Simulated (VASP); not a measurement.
```yaml
crystal:
  lattice:
    - [0.00000, 3.15121, 3.15121]
    - [3.15121, 0.00000, 3.15121]
    - [3.15121, 3.15121, 0.00000]
  atoms:
    - { symbol: Sr, position: [0.00000, 0.00000, 0.00000] }
    - { symbol: Se, position: [0.50000, 0.50000, 0.50000] }
```

Level of theory: PBE GGA, VASP's PBE PAW potentials (set 64) (plane waves; VASP). Run with 520 eV cut-off, 7×7×7 Γ-centred mesh, Gaussian smearing of 0.050 eV, potentials Sr_sv Se.

Task: Predict the energy per atom (σ→0).

Result: 
| Quantity | Result |
|---|---|
| energy per atom (σ→0) | -4.636 eV/atom |

Total energies compare only between runs with the same potentials, cut-off and functional.

The compound is SrSe in the rock salt structure. It was relaxed first. The start is the result of an earlier pass.
